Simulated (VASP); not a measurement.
Here is the system:

```xyz
6
Lattice="3.4291 0.0000 0.0000 0.0000 3.4291 0.0000 0.0000 0.0000 25.0256" Properties=species:S:1:pos:R:3 pbc="T T T"
Li     1.7146     0.0000     8.2264
Li     0.0000     1.7146     9.9410
Li     1.7146     0.0000    11.6555
Li     0.0000     1.7146    13.3701
Li     1.7146     0.0000    15.0846
Li     0.0000     1.7146    16.7992
```

The numbers are results of PBE GGA, VASP's PBE PAW potentials (set 64) (plane waves; VASP), not measurements. Settings: PREC = Normal, EDIFF = 1E-5, 450 eV cut-off, 8×8×1 Γ-centred mesh, first-order Methfessel-Paxton smearing of 0.10 eV, potentials Li_sv.

Question: The ions are relaxed. Predict the relaxed structure.

Answer: 
```xyz
6
Lattice="3.4291 0.0000 0.0000 0.0000 3.4291 0.0000 0.0000 0.0000 25.0256" Properties=species:S:1:pos:R:3 pbc="T T T"
Li     1.7146     0.0000     7.9698
Li     0.0000     1.7146     9.8164
Li     1.7146     3.4291    11.6335
Li     0.0000     1.7146    13.3920
Li     1.7146     3.4291    15.2092
Li     0.0000     1.7146    17.0558
```

Question: How much energy does the relaxation gain?

Answer: The energy (σ→0) changes by -4.4 meV/atom, in 13 ionic steps.

The cell is a thin slab with vacuum, built from Li (bcc): (100) face.
